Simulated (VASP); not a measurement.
A convergence study with VASP on NiO (space group Cm): a few settings are varied, all else stays as given below, so the limit is that of these other settings. The cell's lengths are 1 % over those of the tabulated start and one atom is moved, so it is off equilibrium.

```
CELL_PARAMETERS angstrom
      4.22180     2.11090     2.11090
      2.11090     4.22180     2.11090
      2.11090     2.11090     4.22180
ATOMIC_POSITIONS crystal
  Ni 0.00000 0.00000 0.00000
  Ni 0.50000 0.50000 0.50000
  O  0.25000 0.25000 0.25000
  O  0.77153 0.74282 0.74282
```
Starting moments (μB, in the order of the record's atoms Ni Ni O O): 2.0 -2.0 0.0 0.0.

These are PBE GGA, VASP's PBE PAW potentials (set 64) (plane waves; VASP) values and carry that method's errors. The last row used: 400 eV cut-off, 8×8×8 Γ-centred mesh, Gaussian smearing of 0.050 eV, potentials Ni O.

Gaps are read on the run's mesh, which can miss a band edge.

```tsv
setting	E (eV/atom)	pressure (GPa)	largest force (eV/Å)	gap on the mesh (eV)	plane waves
ENCUT = 400, PREC = Normal	-5.8747	-9.62	0.328	0.829	699
ENCUT = 500, PREC = Normal	___	___	___	___	1007
ENCUT = 600, PREC = Normal	___	___	0.331	___	1274
ENCUT = 700, PREC = Normal	-5.8691	-4.05	0.331	0.827	1609
ENCUT = 400, PREC = Accurate	-5.8745	-9.64	0.327	0.829	699
```

### Question
Complete the blanks.

### Answer

- ENCUT = 500, PREC = Normal, E (eV/atom): -5.8671
- ENCUT = 500, PREC = Normal, pressure (GPa): -3.88
- ENCUT = 500, PREC = Normal, largest force (eV/Å): 0.332
- ENCUT = 500, PREC = Normal, gap on the mesh (eV): 0.825
- ENCUT = 600, PREC = Normal, E (eV/atom): -5.8679
- ENCUT = 600, PREC = Normal, pressure (GPa): -4.04
- ENCUT = 600, PREC = Normal, gap on the mesh (eV): 0.826

Left out are rungs that failed or repeat a setting and relaxations that didn't move; long series are thinned to 24 rows.

The structure was generated: it is rock salt (space group no. 225 without the spins), NiO's known phase, in the cell of its type-II antiferromagnetic order. The cell was not relaxed at this level, it is distorted from the ideal structure. The spin order is the one that the start imposed; others were not tried in this run.
